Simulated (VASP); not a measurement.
# Sr2SeS (P4/mmm) in VASP: a series of runs

One crystal, Sr2SeS, is run at these levels: PBE; tasks: single point, relaxation of cell and atoms.

Program: VASP 6.6.1. These are calculated values, not measurements. Logs are shortened: lines on timing, memory, paths and dates and some standing lists are left out, and cuts for length are marked.

## 1. The crystal as given

The structure is tetragonal, space group P4/mmm (No. 123). Conventional cell: a = 4.371 Å, b = 4.371 Å, c = 6.183 Å, α = 90.00°, β = 90.00°, γ = 90.00°. S (site symmetry 4/mmm) has 6 Sr at 3.09 Å as nearest neighbours. Sr (site symmetry 4/mmm) has 4 Se at 3.09 Å and 2 S at 3.09 Å as nearest neighbours. Sr (site symmetry 4/mmm) is surrounded by 4 S at 3.09 Å and 2 Se at 3.09 Å. Se (site symmetry 4/mmm) is surrounded by 6 Sr at 3.09 Å.

The cell was built by a generator and needn't be a form met in nature.

## 2. Single point, PBE

File INCAR:

```
PREC = Accurate ; ENCUT = 520
EDIFF = 1E-6 ; ISMEAR = -1
SIGMA = 0.02 ; LREAL = F
LASPH = T ; NELM = 100
ALGO = Normal ; ISIF = 2
LWAVE = F ; LCHARG = F
GGA = PE ; NBANDS = 24
```

File KPOINTS:

```
Automatic mesh
0
Gamma
  6 6 4
```

File POSCAR:

```
Sr2SeS
1.0
    4.3714408768      0.0000000000      0.0000000000
    0.0000000000      4.3714408768      0.0000000000
    0.0000000000      0.0000000000      6.1826639736
S Sr Se
1 2 1
Direct
    0.0000000000      0.0000000000      0.0000000000
    0.0000000000      0.0000000000      0.5000000000
    0.5000000000      0.5000000000      0.0000000000
    0.5000000000      0.5000000000      0.5000000000
```

Potentials or basis: VASP PAW PBE potentials, release 64 (S, Sr_sv, Se).

On the command line:

```console
$ cat potpaw_PBE.64/S/POTCAR potpaw_PBE.64/Sr_sv/POTCAR potpaw_PBE.64/Se/POTCAR > POTCAR
$ mpirun -np 1 vasp_std > vasp.out
```

OUTCAR:

```text
PREC = Accurate
   ENCUT = 520
   EDIFF = 1E-6
   ISMEAR = -1
   LREAL = F
   LASPH = T
   NELM = 100
   ISIF = 2
   GGA = PE

 ion  position               nearest neighbor table
   1  0.000  0.000  0.000-   3 3.09   3 3.09   3 3.09   3 3.09   2 3.09   2 3.09
   2  0.000  0.000  0.500-   4 3.09   4 3.09   4 3.09   4 3.09   1 3.09   1 3.09   3 4.37   3 4.37
                             3 4.37   3 4.37   3 4.37   3 4.37   3 4.37   3 4.37
   3  0.500  0.500  0.000-   1 3.09   1 3.09   1 3.09   1 3.09   4 3.09   4 3.09   2 4.37   2 4.37
                             2 4.37   2 4.37   2 4.37   2 4.37   2 4.37   2 4.37
   4  0.500  0.500  0.500-   2 3.09   2 3.09   2 3.09   2 3.09   3 3.09   3 3.09

  LATTYP: Found a simple tetragonal cell.
 ALAT       =     4.3714408768
 C/A-ratio  =     1.4143309146

  Lattice vectors:

 A1 = (   4.3714408768,   0.0000000000,   0.0000000000)
 A2 = (   0.0000000000,   4.3714408768,   0.0000000000)
 A3 = (   0.0000000000,   0.0000000000,   6.1826639736)

Analysis of symmetry for initial positions (statically):
=====================================================================
 Subroutine PRICEL returns:
 Original cell was already a primitive cell.

 Routine SETGRP: Setting up the symmetry group for a
 simple tetragonal supercell.

 Subroutine GETGRP returns: Found 16 space group operations
 (whereof 16 operations were pure point group operations)
 out of a pool of 16 trial point group operations.

The static configuration has the point symmetry D_4h.

Analysis of symmetry for dynamics (positions and initial velocities):
=====================================================================
 Subroutine PRICEL returns:
 Original cell was already a primitive cell.

 Routine SETGRP: Setting up the symmetry group for a
 simple tetragonal supercell.

 Subroutine GETGRP returns: Found 16 space group operations
 (whereof 16 operations were pure point group operations)
 out of a pool of 16 trial point group operations.

The dynamic configuration has the point symmetry D_4h.

 Subroutine INISYM returns: Found 16 space group operations
 (whereof 16 operations are pure point group operations),
 and found     1 'primitive' translations

----------------------------------------------------------------------------------------

                                     Primitive cell

  volume of cell :     118.1476

  direct lattice vectors                    reciprocal lattice vectors
     4.371440877  0.000000000  0.000000000     0.228757526  0.000000000  0.000000000
     0.000000000  4.371440877  0.000000000     0.000000000  0.228757526  0.000000000
     0.000000000  0.000000000  6.182663974     0.000000000  0.000000000  0.161742576

  length of vectors
     4.371440877  4.371440877  6.182663974     0.228757526  0.228757526  0.161742576

  position of ions in fractional coordinates (direct lattice)
     0.000000000  0.000000000  0.000000000
     0.000000000  0.000000000  0.500000000
     0.500000000  0.500000000  0.000000000
     0.500000000  0.500000000  0.500000000

  ion indices of the primitive-cell ions
   primitive index   ion index
                 1           1
                 2           2
                 3           3
                 4           4

----------------------------------------------------------------------------------------

 KPOINTS: Automatic mesh

Automatic generation of k-mesh.
 Grid dimensions read from file:
 generate k-points for:    6    6    4

 Generating k-lattice:

  Cartesian coordinates                     Fractional coordinates (reciprocal lattice)
     0.038126254  0.000000000  0.000000000     0.166666667  0.000000000  0.000000000
     0.000000000  0.038126254  0.000000000     0.000000000  0.166666667  0.000000000
     0.000000000  0.000000000  0.040435644     0.000000000  0.000000000  0.250000000

  Length of vectors
     0.038126254  0.038126254  0.040435644

  Shift w.r.t. Gamma in fractional coordinates (k-lattice)
     0.000000000  0.000000000  0.000000000

 Subroutine IBZKPT returns following result:
 ===========================================

 Found     30 irreducible k-points:

 Following reciprocal coordinates:
            Coordinates               Weight
  0.000000  0.000000  0.000000      1.000000
  0.166667  0.000000  0.000000      4.000000
  0.333333  0.000000  0.000000      4.000000
  0.500000  0.000000  0.000000      2.000000
  0.166667  0.166667  0.000000      4.000000
  0.333333  0.166667  0.000000      8.000000
[... 16 lines left out ...]
  0.333333  0.000000  0.500000      4.000000
  0.500000  0.000000  0.500000      2.000000
 [... further k-points ...]
   k-points           NKPTS =     30   k-points in BZ     NKDIM =     30   number of bands    NBANDS=     24
   number of dos      NEDOS =    301   number of ions     NIONS =      4
   total plane-waves  NPLWV =  62208
   dimension x,y,z NGX =    36 NGY =   36 NGZ =   48
   dimension x,y,z NGXF=    72 NGYF=   72 NGZF=   96
   ions per type =               1   2   1
   NGX,Y,Z   is equivalent  to a cutoff of  13.69, 13.69, 12.91 a.u.
   NGXF,Y,Z  is equivalent  to a cutoff of  27.38, 27.38, 25.81 a.u.
 SYSTEM =  unknown system
   PREC   = accura    normal or accurate (medium, high low for compatibility)
   ISTART =      0    job   : 0-new  1-cont  2-samecut
   ICHARG =      2    charge: 1-file 2-atom 10-const
   ISPIN  =      1    spin polarized calculation?
   LNONCOLLINEAR =      F non collinear calculations
   LSORBIT =      F    spin-orbit coupling
   LASPH  =      T    aspherical Exc in radial PAW
   ENCUT  =  520.0 eV  38.22 Ry    6.18 a.u.   8.13  8.13 11.50*2*pi/ulx,y,z
   NELM   =    100;   NELMIN=  2; NELMDL= -5     # of ELM steps
   EDIFF  = 0.1E-05   stopping-criterion for ELM
   LREAL  =      F    real-space projection
   EDIFFG = 0.1E-04   stopping-criterion for IOM
   NSW    =      0    number of steps for IOM
   IBRION =     -1    ionic relax: 0-MD 1-quasi-New 2-CG
   NFREE  =      0    steps in history (QN), initial steepest desc. (CG)
   ISIF   =      2    stress and relaxation
   ISYM   =      2    0-nonsym 1-usesym 2-fastsym
   POTIM  = 0.5000    time-step for ionic-motion
   TEBEG  =    0.0;   TEEND  =   0.0 temperature during run
   PSTRESS=    0.0 pullay stress
   NELECT =      32.0000    total number of electrons
   NUPDOWN=      -1.0000    fix difference up-down
   EMIN   =  10.00;   EMAX   =-10.00  energy-range for DOS
   EFERMI =   0.00;   METHOD = LEGACY
   ISMEAR =    -1;   SIGMA  =   0.02  broadening in eV -4-tet -1-fermi 0-gaus
   EFERMI_NEDOS =   21; number of points for ismear=-14 and -15
   IALGO  =     38    algorithm
   IMIX   =      4    mixing-type and parameters
     AMIX     =   0.40;   BMIX     =  1.00
     AMIX_MAG =   1.60;   BMIX_MAG =  1.00
  volume/ion in A,a.u.               =      29.54       199.32
  Fermi-wavevector in a.u.,A,eV,Ry     =   1.059213  2.001622 15.264807  1.121932
  Thomas-Fermi vector in A             =   2.194550
   LORBIT       =      0    0 simple, 1 ext, 2 COOP (PROOUT), +10 PAW based schemes
   GGA     = PE    functional components
   LHFCALC =     F    Hartree Fock is set to
   AEXX    =    0.0000 exact exchange contribution
   IVDW    =     0    specifies the selected vdW correction
   LEPSILON=     F    determine dielectric tensor
   LRPA    =     F    only Hartree local field effects (RPA)
 non-spin polarized calculation
  energy-cutoff  :      520.00
  volume of cell :      118.15
 maximum number of plane-waves:      3227
 NGX is ok and might be reduce to    36
   NGX = 17   NGY = 17   NGZ = 23

 number of electron      32.0000001 magnetization

 Free energy of the ion-electron system (eV)
  ---------------------------------------------------
  ext. energy  EPLUGINS =         0.00000000
  ---------------------------------------------------
  free energy    TOTEN  =       -19.27725340 eV

  energy without entropy =      -19.27725340  energy(sigma->0) =      -19.27725340

 E-fermi :   2.0455     XC(G=0):  -8.7646

 val. band max:        1.6248213491   @ k =   0.0000   0.0000   0.0000
 cond. band min:       3.9668080813   @ k =   0.0000   0.0000   0.0000
 fundamental gap:      2.3419867322
 Fermi energy:         2.0455123402

 k-point     1 :       0.0000    0.0000    0.0000
  band No.  band energies     occupation
      1     -32.1942      2.00000
      2     -32.1709      2.00000
      3     -14.3427      2.00000
      4     -14.2292      2.00000
      5     -14.2292      2.00000
      6     -14.1521      2.00000
[... 16 lines left out ...]
     23       6.6473      0.00000
     24       7.2243      0.00000

 k-point     2 :       0.1667    0.0000    0.0000
  band No.  band energies     occupation
      1     -32.1924      2.00000
      2     -32.1706      2.00000
      3     -14.3289      2.00000
      4     -14.2702      2.00000
      5     -14.2196      2.00000
      6     -14.2004      2.00000
[... 16 lines left out ...]
     23       7.3178      0.00000
     24       7.9053      0.00000

 k-point     3 :       0.3333    0.0000    0.0000
  band No.  band energies     occupation
      1     -32.1886      2.00000
      2     -32.1701      2.00000
      3     -14.3516      2.00000
      4     -14.2943      2.00000
      5     -14.2908      2.00000
      6     -14.1975      2.00000
[... 16 lines left out ...]
     23       8.0195      0.00000
     24       8.1869      0.00000
[... 514 lines left out ...]
 k-point    23 :       0.3333    0.0000    0.5000
  band No.  band energies     occupation
      1     -32.1876      2.00000
      2     -32.1710      2.00000
      3     -14.4507      2.00000
      4     -14.3721      2.00000
      5     -14.1957      2.00000
      6     -14.1869      2.00000
[... 16 lines left out ...]
     23       8.0021      0.00000
     24       8.0482      0.00000

 k-point    24 :       0.5000    0.0000    0.5000
  band No.  band energies     occupation
      1     -32.1866      2.00000
      2     -32.1699      2.00000
      3     -14.4931      2.00000
      4     -14.4094      2.00000
      5     -14.1931      2.00000
      6     -14.1814      2.00000
[... 16 lines left out ...]
     23       8.2763      0.00000
     24       8.3228      0.00000

 [... further k-points ...]

------------------------ aborting loop because EDIFF is reached ----------------------------------------

  FORCE on cell =-STRESS in cart. coord.  units (eV):
  Direction    XX          YY          ZZ          XY          YZ          ZX
  --------------------------------------------------------------------------------------
  -------------------------------------------------------------------------------------
  Total        0.0801213      0.0801213      0.0812580      0.0000000      0.0000000      0.0000000
  in kB        1.0865103      1.0865103      1.1019241      0.0000000      0.0000000      0.0000000
  external PRESSURE =       1.0916483 kB  Pullay stress =       0.0000000 kB

 VOLUME and BASIS-vectors are now :
 -----------------------------------------------------------------------------
  energy-cutoff  :      520.00
  volume of cell :      118.15
      direct lattice vectors                 reciprocal lattice vectors
     4.371440877  0.000000000  0.000000000     0.228757526  0.000000000  0.000000000
     0.000000000  4.371440877  0.000000000     0.000000000  0.228757526  0.000000000
     0.000000000  0.000000000  6.182663974     0.000000000  0.000000000  0.161742576

 POSITION                                       TOTAL-FORCE (eV/Angst)
 -----------------------------------------------------------------------------------
      0.00000      0.00000      0.00000         0.000000      0.000000      0.000000
      0.00000      0.00000      3.09133         0.000000      0.000000      0.000000
      2.18572      2.18572      0.00000         0.000000      0.000000      0.000000
      2.18572      2.18572      3.09133         0.000000      0.000000      0.000000
 -----------------------------------------------------------------------------------
    total drift:                                0.000000      0.000000      0.000000

  FREE ENERGIE OF THE ION-ELECTRON SYSTEM (eV)
  ---------------------------------------------------
  free  energy   TOTEN  =       -19.2772534036 eV

  energy  without entropy=      -19.2772534036  energy(sigma->0) =      -19.27725340
```

It took 84 s on 1 thread of AMD EPYC 7R43 (Zen 3), shared host; peak memory 0.25 GiB.

Results:

| Property | Result |
| --- | --- |
| Free energy | -19.2773 eV |
| Pressure | 0.1 GPa |
| Band gap on the k mesh | 2.34 eV, direct |

A k mesh can miss the band edges. A hybrid or GW would open this gap; PBE tends to underestimate it.

(Part 1 of 2 ends here.)
